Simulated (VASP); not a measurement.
Method: LDA (Ceperley-Alder, Perdew-Zunger), VASP's LDA PAW potentials (set 64) (plane waves; VASP).

VASP ran on this input.

**POSCAR**
```
HgS
1
   -0.0000000000     2.8527119271     2.8527119271
    2.8527119271    -0.0000000000     2.8527119271
    2.8527119271     2.8527119271     0.0000000000
Hg S
1 1
Direct
  0.0000000000   0.0000000000   0.0000000000
  0.2500000000   0.2500000000   0.2500000000
```

File KPOINTS:
```
kpoints
0
G
  11 11 11
```

INCAR:
```
SYSTEM = HgS
PREC = Accurate
ENCUT = 500
EDIFF = 1E-6
NELM = 100
ALGO = Normal
LREAL = .FALSE.
LASPH = .TRUE.
ISMEAR = 1
SIGMA = 0.1
LMAXMIX = 6
LWAVE = .FALSE.
LCHARG = .FALSE.
IBRION = 2
ISIF = 3
NSW = 40
EDIFFG = -0.02
PSTRESS = 50
```

POTCAR, in this order: Hg S (LDA.64 set). Program: vasp_std.

Unless said otherwise, spin-orbit coupling is left out, though it shifts the bands of the heavy elements here.

Question: Estimate the energy per atom (σ→0), band gap (on the k-mesh).

Answer: 
- energy per atom (σ→0): -2966 meV/atom
- band gap (on the k-mesh): none (metal, semimetal or under 0.01 eV)

File OSZICAR:
```
...
DAV:   6    -0.595524229704E+01    0.42000E+00   -0.87887E-01  2174   0.153E+01    0.957E+00
DAV:   7    -0.593661814736E+01    0.18624E-01   -0.18845E-01  1511   0.381E+00    0.361E+00
DAV:   8    -0.593167753874E+01    0.49406E-02   -0.26324E-02  1521   0.244E+00    0.292E-01
DAV:   9    -0.593128365299E+01    0.39389E-03   -0.27022E-03  1696   0.919E-01    0.782E-02
DAV:  10    -0.593127287409E+01    0.10779E-04   -0.16324E-04  1589   0.153E-01    0.542E-02
DAV:  11    -0.593127132624E+01    0.15478E-05   -0.16492E-05  1681   0.439E-02    0.314E-02
DAV:  12    -0.593127126940E+01    0.56845E-07   -0.37691E-06  1471   0.206E-02
   1 F= -.44822887E+01 E0= -.44823399E+01  d E =-.448229E+01
```

The compound is HgS in the zinc blende structure, metacinnabar; cinnabar is the stable form. It was relaxed first under an external pressure of 5 GPa. F and E0 in the last line of OSZICAR include the pressure–volume term at that pressure; the energy per atom in the answer leaves it out.
